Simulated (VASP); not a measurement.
An input for Quantum ESPRESSO's pw.x (written as the equivalent of a VASP run, and not itself run):

```
&CONTROL
  calculation = 'scf'
  pseudo_dir = './pseudo'
  outdir = './out'
  tprnfor = .true.
  tstress = .true.
/
&SYSTEM
  ibrav = 0
  nat = 8
  ntyp = 2
  ecutwfc = 96
  occupations = 'smearing'
  smearing = 'methfessel-paxton'
  degauss = 0.009996
  input_dft = 'pbe'
  nspin = 2
  starting_magnetization(1) = 0.4
/
&ELECTRONS
  conv_thr = 7.3e-08
  electron_maxstep = 100
/
ATOMIC_SPECIES
  Mn 54.938 Mn.upf
  Sb 121.760 Sb.upf
CELL_PARAMETERS angstrom
     3.8859590    0.0000000    0.0000000
    -1.9429800    3.3653400    0.0000000
     0.0000000    0.0000000   13.1097740
ATOMIC_POSITIONS crystal
  Mn   0.3333330  0.6666670  0.1250000
  Mn   0.6666670  0.3333330  0.6250000
  Mn   0.6666670  0.3333330  0.8750000
  Mn   0.3333330  0.6666670  0.3750000
  Sb   0.0000000  0.0000000  0.0000000
  Sb   0.0000000  0.0000000  0.5000000
  Sb   0.3333330  0.6666670  0.7500000
  Sb   0.6666670  0.3333330  0.2500000
K_POINTS automatic
  1 1 1 1 1 1
```

Translate this input to VASP (INCAR, KPOINTS, POSCAR, choice of POTCAR).

This is not unique; one that fits is 
File POSCAR:
```
MnSb
3.8859590
  1.0000000000   0.0000000000   0.0000000000
 -0.5000001287   0.8660256065   0.0000000000
  0.0000000000   0.0000000000   3.3736264330
Mn Sb
4 4
Cartesian
 -0.0000005858   0.5773506930   0.4217033041
  0.5000004571   0.2886749135   2.1085165206
  0.5000004571   0.2886749135   2.9519231289
 -0.0000005858   0.5773506930   1.2651099124
  0.0000000000   0.0000000000   0.0000000000
  0.0000000000   0.0000000000   1.6868132165
 -0.0000005858   0.5773506930   2.5302198248
  0.5000004571   0.2886749135   0.8434066083
```

**KPOINTS**
```
Automatic mesh
0
Gamma
1 1 1
0.5 0.5 0.5
```

**INCAR**
```
# general
SYSTEM =MnSb
PREC   =Accurate
ENCUT  =300
LREAL  =.False.
LASPH  =.True.

# electronic loop
EDIFF  =1E-6
NELM   =100
ALGO   =Normal
LMAXMIX=4

# smearing
ISMEAR =1
SIGMA  =0.136

# functional
GGA    =PE

# spin
ISPIN  =2
MAGMOM =4.0 4.0 4.0 4.0 0.0 0.0 0.0 0.0

# ions
ISIF   =2

# output
LWAVE  =.False.
LCHARG =.False.
LORBIT =11
```

POTCAR, in this order: Mn_pv Sb (PBE.64 set). Program: vasp_std.

The two are equivalent in intent, not identical: the potentials are each code's own (VASP's PAW set, PseudoDojo norm-conserving files in pw.x), so ENCUT and ecutwfc are chosen apart and not converted; conv_thr bounds pw.x's estimated SCF error, while EDIFF bounds the energy change between steps; starting_magnetization is a fraction of the valence charge and MAGMOM a moment in μB, so they match only roughly.

The structure was generated: MnSb was put into an ordered model structure, which need not be its known phase. The cell was not relaxed at this level. The k-mesh is coarse (spacing up to 1.87 per Å, 2π included), so the numbers may not be converged in it. The run is one of a series of settings (KPOINTS 1×1×1 Γ-centred mesh shifted by (0.5, 0.5, 0.5) against the base run), some of them coarse on purpose.
